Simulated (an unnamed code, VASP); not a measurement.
# SnO2 (amorphous SnO2) in two plane-wave programs, part 2 of 2

Wanted: the spread between two codes on one cell, functional and k mesh. The cell is taken from a series of runs on this material, whose earlier steps may have relaxed, scaled, displaced or heated it; both programs get it as it stands.

VASP 6.6.1 and the unnamed code.

So far. Step 2 (VASP: single point, r2SCAN): The run ends at a pressure of 1.55 GPa, with forces up to 1.6 eV/Å.

## Step 3: unnamed code: single point, r2SCAN

Level of this step: the unnamed code beside VASP: Kohn-Sham DFT, plane waves, r2SCAN (unnamed code).

The unnamed code runs on its default PAW (the set named soft_2) files.

The same cell, functional, mesh and smearing now go to the unnamed code, which takes its cutoff from its data sets.

The input, input.yaml:

```yaml
crystal:
  lattice:
    - [9.85089, 0.0, 0.0]
    - [0.0, 9.85089, 0.0]
    - [0.0, 0.0, 9.85089]
  atoms:
    - { symbol: Sn, position: [0.73091, 0.67318, 0.33118] }
    - { symbol: Sn, position: [0.04728, 0.22312, 0.43013] }
    - { symbol: Sn, position: [0.50768, 0.18186, 0.09938] }
    - { symbol: Sn, position: [0.77408, 0.46414, 0.57574] }
    - { symbol: Sn, position: [0.22104, 0.70104, 0.38794] }
    - { symbol: Sn, position: [0.49284, 0.71835, 0.59705] }
    - { symbol: Sn, position: [0.98468, 0.20446, 0.94124] }
    - { symbol: Sn, position: [0.20755, 0.46836, 0.74904] }
    - { symbol: Sn, position: [0.20905, 0.03665, 0.17425] }
    - { symbol: Sn, position: [0.57968, 0.99695, 0.47804] }
    - { symbol: Sn, position: [0.83051, 0.02655, 0.23922] }
    - { symbol: Sn, position: [0.98276, 0.7261, 0.11957] }
    - { symbol: Sn, position: [0.83476, 0.53879, 0.93722] }
    - { symbol: Sn, position: [0.99484, 0.69061, 0.64048] }
    - { symbol: Sn, position: [0.25344, 0.80454, 0.89346] }
    - { symbol: Sn, position: [0.36661, 0.2952, 0.43695] }
    - { symbol: Sn, position: [0.49691, 0.858, 0.12977] }
    - { symbol: Sn, position: [0.20196, 0.98672, 0.60043] }
    - { symbol: Sn, position: [0.46435, 0.54394, 0.05616] }
    - { symbol: Sn, position: [0.12007, 0.4241, 0.18047] }
    - { symbol: Sn, position: [0.79192, 0.92496, 0.87018] }
    - { symbol: Sn, position: [0.81306, 0.1384, 0.62617] }
    - { symbol: Sn, position: [0.52721, 0.3858, 0.77459] }
    - { symbol: Sn, position: [0.75446, 0.37078, 0.20368] }
    - { symbol: O, position: [0.87584, 0.54061, 0.741] }
    - { symbol: O, position: [0.5752, 0.96493, 0.2752] }
    - { symbol: O, position: [0.38038, 0.01324, 0.06401] }
    - { symbol: O, position: [0.36483, 0.37272, 0.63556] }
    - { symbol: O, position: [0.63784, 0.92114, 0.99748] }
    - { symbol: O, position: [0.36336, 0.19015, 0.2465] }
    - { symbol: O, position: [0.85472, 0.74294, 0.96438] }
    - { symbol: O, position: [0.70464, 0.17578, 0.17859] }
    - { symbol: O, position: [0.36515, 0.47575, 0.8786] }
    - { symbol: O, position: [0.89231, 0.83802, 0.71994] }
    - { symbol: O, position: [0.63076, 0.52425, 0.92389] }
    - { symbol: O, position: [0.40129, 0.91646, 0.54838] }
    - { symbol: O, position: [0.5291, 0.19048, 0.47398] }
    - { symbol: O, position: [0.09082, 0.32192, 0.81471] }
    - { symbol: O, position: [0.84589, 0.34418, 0.00032] }
    - { symbol: O, position: [0.85094, 0.82484, 0.24765] }
    - { symbol: O, position: [0.55637, 0.38317, 0.14608] }
    - { symbol: O, position: [0.66536, 0.99849, 0.66928] }
    - { symbol: O, position: [0.39174, 0.74498, 0.7579] }
    - { symbol: O, position: [0.04261, 0.06377, 0.29354] }
    - { symbol: O, position: [0.12684, 0.8542, 0.05537] }
    - { symbol: O, position: [0.86313, 0.63478, 0.48987] }
    - { symbol: O, position: [0.38438, 0.62937, 0.45817] }
    - { symbol: O, position: [0.51372, 0.23988, 0.9112] }
    - { symbol: O, position: [0.12961, 0.81066, 0.53074] }
    - { symbol: O, position: [0.23806, 0.14941, 0.49508] }
    - { symbol: O, position: [0.13209, 0.22104, 0.08149] }
    - { symbol: O, position: [0.69316, 0.30786, 0.68501] }
    - { symbol: O, position: [0.90781, 0.03348, 0.05068] }
    - { symbol: O, position: [0.13311, 0.66801, 0.80334] }
    - { symbol: O, position: [0.28142, 0.86702, 0.28121] }
    - { symbol: O, position: [0.78061, 0.0677, 0.43208] }
    - { symbol: O, position: [0.86533, 0.11052, 0.81467] }
    - { symbol: O, position: [0.2037, 0.96795, 0.79432] }
    - { symbol: O, position: [0.94553, 0.32596, 0.26239] }
    - { symbol: O, position: [0.12861, 0.54492, 0.58] }
    - { symbol: O, position: [0.30117, 0.4985, 0.15913] }
    - { symbol: O, position: [0.0329, 0.53684, 0.02967] }
    - { symbol: O, position: [0.69959, 0.46361, 0.38227] }
    - { symbol: O, position: [0.59697, 0.55147, 0.64549] }
    - { symbol: O, position: [0.08348, 0.63418, 0.26779] }
    - { symbol: O, position: [0.57158, 0.68221, 0.19796] }
    - { symbol: O, position: [0.01346, 0.08116, 0.58109] }
    - { symbol: O, position: [0.81347, 0.56586, 0.16417] }
    - { symbol: O, position: [0.63141, 0.78678, 0.47039] }
    - { symbol: O, position: [0.90185, 0.31165, 0.53445] }
    - { symbol: O, position: [0.38479, 0.7319, 0.02549] }
    - { symbol: O, position: [0.18415, 0.3613, 0.36507] }
kpoints:
  mp_grid: { grid: [1, 1, 1] }
hamiltonian:
  xc: r2scan
scf:
  occupations: { method: fermi_dirac, width: 0.05 }
output:
  forces: true
```

The run is started by

```sh
> dft run input.yaml --threads 4 --pin off --max-ram 8192MiB --backend cpu --events-out ev --progress --plain --runs-dir out
```

Numbers of over 12 decimals in the logs are rounded to 6 here.

What it wrote:

```text
Engine: dft, x86_64-unknown-linux-gnu
Pseudopotentials: kind: paw
Pseudopotential: Sn, paw, valence charge 14, recommended cutoff 500 eV (meta_gga), Sn.paw
Pseudopotential: O, paw, valence charge 6, recommended cutoff 500 eV (meta_gga), O.paw
Functional definition: r2SCAN
  parameter k0 = 0.174
  parameter k1 = 0.065
  parameter a1 = 4.9479
  exchange = r2scan_x(k0 = k0, k1 = k1, a1 = a1)
  correlation = r2scan_c
Crystal: 72 atoms, lattice volume = 955.931 Å³
Basis set: ecut = 500 eV, 24207 PW (Γ), exchange–correlation on 288×288×288 points (64 copies of the dense FFT grid, shifted against one another)
Bands: 384, of which v1, the nominal top of the filled ones, is band 312 counted from 1 (311 counted from 0)
Symmetry: 1 space group operations
Space group: P1 (ITA 1), of the structure as read, at distance tolerance 9.9e-5 Å
k-points: 1
Non-local potential: Sn, projectors of the file, l = 0: 2, l = 1: 2, l = 2: 2, l = 3: 2
Non-local potential: O, projectors of the file, l = 0: 2, l = 1: 2, l = 2: 1
PAW form: soft (Blöchl's): semilocal exchange-correlation on the pseudo side does not see the compensation charge
PAW frozen core: Sn, regenerated for the run's functional (the file was generated under x = pbe(κ = 0.804, μ = 0.219515), c = pbe(β = 0.066725))
PAW frozen core: O, regenerated for the run's functional (the file was generated under x = pbe(κ = 0.804, μ = 0.219515), c = pbe(β = 0.066725))
PAW one-centre angular grid: Sn, 590 points (default); XC on 249 of its mesh's 2787 points in the sphere
PAW one-centre angular grid: O, 302 points (default); XC on 160 Gauss nodes
Initial density: superposition of atomic densities (neutral atoms: chi_scale 0, normalization atom), corrected by the library's trained network
Initial wavefunctions: pseudopotential atomic-orbital guess
Functional: x = r2scan, c = r2scan; τ floored in thin density (d = 2e-4 eV/Å³)
SCF iter   1: F=—  HF=-172205.396617 eV  |F-HF|=—  |Δ(HF+E_count)|=         —  Δρ=1.18e-2  dr2=1.17e0  dr2_τ=3.38e0  ethr=1.77e-3  ⟨swp⟩=5.0  Hψ=1408  notcnv=0  defer=42
preconditioner: auto → Resta (q_TF=auto, 2.541 Å⁻¹)  ε∞=3.2  [insulator: Δε(μ)=0.915 eV  Ē_g=20.004 eV  σ=0.050 eV  W_gap=1.00  n_scr=250 (ndim 8)  ℏωp=30.0 eV  f_vac=0.091  D(μ)=0.01/eV (n_scr^D=0)  ε∞_Penn≈3.2]
SCF iter   2: F=—  HF=-172206.523233 eV  |F-HF|=—  |Δ(HF+E_count)|=    1.13e0  Δρ=6.62e-3  dr2=2.33e-1  dr2_τ=2.35e-2  ethr=1.88e-4  ⟨swp⟩=3.0  Hψ=633  notcnv=0  defer=64
SCF iter   3: F=—  HF=-172206.514697 eV  |F-HF|=—  |Δ(HF+E_count)|=   8.54e-3  Δρ=2.22e-3  dr2=3.95e-2  dr2_τ=5.03e-3  ethr=3.74e-5  ⟨swp⟩=3.0  Hψ=519  notcnv=0  defer=41
automatic band count: iteration 3 solves 361 bands in place of 384: the levels show a gap, and the empty bands left out lie too high to hold charge; the band table lists the bands solved (type scf.n_extra_bands for more)
SCF iter   4: F=—  HF=-172206.511040 eV  |F-HF|=—  |Δ(HF+E_count)|=   3.66e-3  Δρ=8.98e-4  dr2=6.37e-3  dr2_τ=1.28e-3  ethr=6.32e-6  ⟨swp⟩=2.0  Hψ=494  notcnv=0  defer=41
SCF iter   5: F=—  HF=-172206.510195 eV  |F-HF|=—  |Δ(HF+E_count)|=   8.45e-4  Δρ=2.16e-4  dr2=3.57e-4  dr2_τ=3.49e-5  ethr=1.02e-6  ⟨swp⟩=2.0  Hψ=510  notcnv=0  defer=41
SCF iter   6: F=—  HF=-172206.510395 eV  |F-HF|=—  |Δ(HF+E_count)|=   2.01e-4  Δρ=1.35e-4  dr2=1.56e-4  dr2_τ=2.05e-5  ethr=5.72e-8  ⟨swp⟩=2.0  Hψ=512  notcnv=0  defer=41
SCF iter   7: F=—  HF=-172206.510347 eV  |F-HF|=—  |Δ(HF+E_count)|=   4.83e-5  Δρ=3.17e-5  dr2=7.84e-6  dr2_τ=9.11e-7  ethr=2.50e-8  ⟨swp⟩=2.0  Hψ=492  notcnv=0  defer=41
SCF iter   8: F=—  HF=-172206.511489 eV  |F-HF|=—  |Δ(HF+E_count)|=   1.14e-3  Δρ=1.51e-5  dr2=2.24e-6  dr2_τ=1.95e-7  ethr=1.26e-9  ⟨swp⟩=2.0  Hψ=666  notcnv=0  defer=41
SCF iter   9: F=—  HF=-172206.511488 eV  |F-HF|=—  |Δ(HF+E_count)|=   2.17e-8  Δρ=6.24e-6  dr2=4.05e-7  dr2_τ=2.36e-8  ethr=3.59e-10  ⟨swp⟩=2.0  Hψ=485  notcnv=0  defer=41
SCF iter  10: F=-172206.511488 eV  HF=-172206.511488 eV  |F-HF|=6.78e-9  |Δ(HF+E_count)|=   1.83e-8  Δρ=1.88e-6  dr2=3.44e-8  dr2_τ=3.64e-9  ethr=1.60e-11  ⟨swp⟩=5.0  Hψ=1164  notcnv=0
SCF 1 converged in 10 iterations: F = -172206.511488 eV  dr2 = 3.44e-8
  greatest PAW one-centre occupation: 0.996 electrons in one spin orbital (limit 2), on the Sn atom at site 16 (counted from 0), in its partial waves of l = 2
SCF converged after 10 iterations
Free energy (F): -172206.511488 eV
Harris-Foulkes:  -172206.511488 eV  (|F-HF|=6.78e-9)
Internal energy: -172206.510473 eV  (E = F + TS)
E sigma→0 (E₀):  -172206.510981 eV
Entropy (-TS):   -0.001016 eV (-0.014 meV/atom)
Fermi energy:    8.298106 eV
--- Per-component energies (eV) ---
  E_band       = -2853.817540
  E_kinetic    = 13008.058093
  E_local      = -42311.408871  (includes V_loc(G=0)·N_el)
  E_nonlocal   = 1578.044315
  E_hartree    = 21421.964755
  E_xc         = -12423.357115
  E_vxc        = -7465.930356  (∫ρ·V_xc dr)
  E_paw        = -107815.650873  (= ΣΔE_a)
  E_vpaw       = -10981.131969  (= ΣTr[D̂ρ^β])
  E_aug_tail   = 0.049048  (compensation charges beyond the density's cutoff)
  E_vtau       = 474.564134  (kinetic-family band-sum trace: ∫τ·v_τ [+ j·A + Jᵃ·Aᵃ] dr)
  E_ewald      = -45680.324337
  E_core_change = 16.114512  (= ΣΔE_core)
  E_smearing   = -0.001016  (= −TS)
  E_closure    = -0.000000  (closes the sum)
  Σ components = -172206.511488   (vs F -172206.511488, Δ=0.00e0)
--- Forces (eV/Å), atoms counted from 1 ---
  atom   1  Sn    -0.34080296    -0.63922995    -0.23915394
  atom   2  Sn    -0.13831196    -0.66107817    -0.26297777
  atom   3  Sn     0.04135168     0.54368010     0.07841640
  atom   4  Sn    -0.30957451     0.60699654    -0.06132581
  atom   5  Sn     0.85277773     1.05002959    -0.06290957
  atom   6  Sn    -1.04877131     0.52638606     0.51380921
  atom   7  Sn     0.44764477     0.93313490     1.00099945
  atom   8  Sn    -0.26007233     0.63793579     0.14712936
  atom   9  Sn    -0.06978771    -0.35410677     0.84573652
  atom  10  Sn    -0.90333080    -0.17005657    -0.27518344
  atom  11  Sn     0.11097289     0.17721949    -0.32866065
  atom  12  Sn     0.48489499    -0.12910795    -0.41367490
  atom  13  Sn    -0.22838962    -0.32529191     0.15021110
  atom  14  Sn     0.23400446    -0.14996731     1.04131038
  atom  15  Sn    -0.38866478    -0.37306180    -1.39283106
  atom  16  Sn     0.58155654    -1.00510286    -0.00020282
  atom  17  Sn     0.44845298    -0.17100533     0.98175361
  atom  18  Sn     0.69556630    -0.50070048     0.08889316
  atom  19  Sn     0.57820421    -0.34633235    -0.12291487
  atom  20  Sn    -0.55059750    -0.06927132    -1.00071612
  atom  21  Sn    -0.18053797    -0.87786709     0.51029529
  atom  22  Sn     0.06843570     0.04920022    -0.91833103
  atom  23  Sn    -0.00309665     0.72073324     0.58525383
  atom  24  Sn     0.58924586     0.47722696    -0.11221914
[...]
atom  65  O     -0.46148866    -1.12036697     0.49327278
  atom  66  O     -0.42080554    -0.69130310    -0.22689723
  atom  67  O     -0.24910630     0.10408633    -0.09663265
  atom  68  O      0.01976623     0.47324235     0.17832036
  atom  69  O      0.53061292     0.39919181     0.00493063
  atom  70  O     -0.25719563    -0.39650406     0.67485115
  atom  71  O     -0.15066784    -0.37442372    -0.11751962
  atom  72  O      0.22157706     0.49926959     0.58565747
  max |Σ_I F_I| component: 9.34e-5 eV/Å
```

Wall time 18 s (4 threads of Intel Xeon Platinum 8488C (Sapphire Rapids), shared host); peak memory 2.6 GiB.

## Step 4: Side by side

Known differences besides the potentials themselves: VASP keeps PBE cores, the unnamed code makes them for the functional; the cutoff is 500 eV in the unnamed code and 580 eV in VASP (PREC = Accurate, projectors in real space). Total energies have different zeros and are not compared.

Compared:

```
              quantity  unnamed  VASP  difference
gap on the k mesh (eV)   0.743  0.743       0.000
```

Forces on 9 of the 72 atoms, those with the largest forces and the largest differences (eV/Å; atoms numbered as in POSCAR):

```
atom         unnamed x, y, z            VASP x, y, z
 Sn5    0.853, 1.050, -0.063    0.843, 1.005, -0.063
 Sn6    -1.049, 0.526, 0.514    -1.039, 0.534, 0.546
 Sn7     0.448, 0.933, 1.001     0.449, 0.899, 0.971
Sn15  -0.389, -0.373, -1.393  -0.396, -0.348, -1.341
Sn16    0.582, -1.005, 0.000   0.593, -0.888, -0.024
 O26    0.974, 0.743, -0.181    1.019, 0.793, -0.152
 O47   0.116, -1.287, -0.683   0.171, -1.389, -0.711
 O60  -0.312, -0.309, -0.934  -0.296, -0.326, -1.062
 O65   -0.461, -1.120, 0.493   -0.499, -1.161, 0.503
```

The forces differ by 30 meV/Å r.m.s., which is 6.2 % of the r.m.s. force of 0.493 eV/Å (both taken over all components). A gap on the mesh is an upper bound, since the band edges may lie between its points.

## Step 5: Results

| Property | Result |
| --- | --- |
| r.m.s. force difference (single point, r2SCAN) | 6.2 % of the r.m.s. force |

The r.m.s. force difference is 6.2 % of the r.m.s. force (single point, r2SCAN), beyond the 3 % picked in this series as the mark of a large difference. What causes the difference of the single point, r2SCAN pair stays open here. Such differences can come from data sets, numerical settings and the points named under the comparisons, not from the functional's error against experiment.

[Lines on the potential files, build, host, timing and source positions are cut from VASP's logs without a mark.]

[Logs are printed without paths, hosts, clocks, repeated set-up lines and the standing remarks that a program may print on its own settings, such as how far it seeks lower states.]

[Hosts, paths, dates, database ids (printed as entryN), source tags and the programs' standing remarks are cut or masked in the printed files.]

[VASP runs that did not converge can be left out without a line of their own.]
